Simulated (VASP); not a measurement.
OSZICAR of a VASP run on Zn$_{4}$Se$_{4}$ (pure zinc-blende ZnSe in its conventional cubic cell):

OSZICAR:
```
       N       E                     dE             d eps       ncg     rms          rms(c)
DAV:   1     0.891126579421E+03    0.89113E+03   -0.93115E+00  2190   0.319E+01    0.735E+00
DAV:   2     0.890756527598E+03   -0.37005E+00   -0.70629E+00  1900   0.163E+01    0.152E+01
DAV:   3     0.889870462894E+03   -0.88606E+00   -0.44725E-01  2016   0.548E+00    0.185E+01
DAV:   4     0.892386349424E+03    0.25159E+01   -0.55065E-01  1892   0.413E+00    0.104E+01
DAV:   5     0.894842159113E+03    0.24558E+01   -0.11973E+00  1892   0.427E+00    0.382E+00
DAV:   6     0.895433684177E+03    0.59153E+00   -0.65380E-02  1952   0.137E+00    0.278E+00
DAV:   7     0.895673506552E+03    0.23982E+00   -0.35913E-02  1960   0.829E-01    0.228E+00
DAV:   8     0.896627427109E+03    0.95392E+00   -0.82037E-02  1942   0.161E+00    0.243E-01
DAV:   9     0.896221720381E+03   -0.40571E+00   -0.35799E-02  1928   0.131E+00    0.113E+00
DAV:  10     0.896408823991E+03    0.18710E+00   -0.28048E-03  2198   0.601E-01    0.451E-01
DAV:  11     0.896453530499E+03    0.44707E-01   -0.30264E-03  1940   0.243E-01    0.179E-01
DAV:  12     0.896495215586E+03    0.41685E-01   -0.58775E-04  1958   0.180E-01    0.166E-01
DAV:  13     0.896554987613E+03    0.59772E-01   -0.98612E-05  2052   0.905E-02    0.229E-02
DAV:  14     0.896578536954E+03    0.23549E-01   -0.68690E-05  2008   0.442E-02    0.286E-02
DAV:  15     0.896578688370E+03    0.15142E-03   -0.32484E-05  1996   0.593E-02    0.915E-03
DAV:  16     0.896578808727E+03    0.12036E-03   -0.55158E-06  1784   0.137E-02    0.411E-03
DAV:  17     0.896579393183E+03    0.58446E-03   -0.27989E-07  1182   0.327E-03    0.193E-03
DAV:  18     0.896579349686E+03   -0.43498E-04   -0.10069E-07  1072   0.240E-03    0.171E-03
DAV:  19     0.896579082420E+03   -0.26727E-03   -0.35203E-08  1072   0.162E-03    0.170E-03
DAV:  20     0.896578863656E+03   -0.21876E-03   -0.26495E-08  1072   0.896E-04    0.273E-03
DAV:  21     0.896578983773E+03    0.12012E-03   -0.65669E-09  1072   0.671E-04    0.213E-03
DAV:  22     0.896579303507E+03    0.31973E-03   -0.26934E-09  1066   0.422E-04    0.112E-03
DAV:  23     0.896579467506E+03    0.16400E-03   -0.26005E-09  1072   0.321E-04    0.589E-04
DAV:  24     0.896579545419E+03    0.77914E-04   -0.70126E-10  1066   0.184E-04    0.336E-04
DAV:  25     0.896579592947E+03    0.47528E-04   -0.32004E-10  1072   0.920E-05    0.204E-04
DAV:  26     0.896579634320E+03    0.41372E-04   -0.52011E-11  1072   0.564E-05    0.101E-04
DAV:  27     0.896579663281E+03    0.28961E-04   -0.22783E-11  1072   0.348E-05    0.377E-05
DAV:  28     0.896579671431E+03    0.81497E-05    0.97142E-12  1072   0.212E-05    0.229E-05
DAV:  29     0.896579679152E+03    0.77215E-05    0.15044E-11  1072   0.176E-05    0.738E-06
DAV:  30     0.896579681016E+03    0.18642E-05    0.12906E-11  1072   0.108E-05    0.813E-06
DAV:  31     0.896579682220E+03    0.12040E-05    0.40015E-11  1072   0.651E-06    0.540E-06
DAV:  32     0.896579682916E+03    0.69577E-06    0.20559E-11  1072   0.331E-06
   1 F= 0.89657968E+03 E0= 0.89657968E+03  d E =-.199106E-14  mag=     0.0000    -0.0000    -0.0000
```

Q: Which electronic solver shows in the log?

A: It is blocked Davidson (ALGO = Normal, or the opening steps of other solvers). The INCAR had ALGO = Normal.

Q: How was spin treated?

A: With non-collinear spinors: mag has three components.

Q: Can the final energy be trusted as converged?

A: The calculation finished and met its thresholds. It stopped with EDIFF = 1E-6, NELM = 200 (modified Becke-Johnson potential (mBJ) with spin-orbit coupling, plane waves, VASP's PBE PAW potentials (set 64)). mBJ is a potential without an energy functional, so only the levels count.

The cell is a supercell. The cell's shape comes from a PBE relaxation.
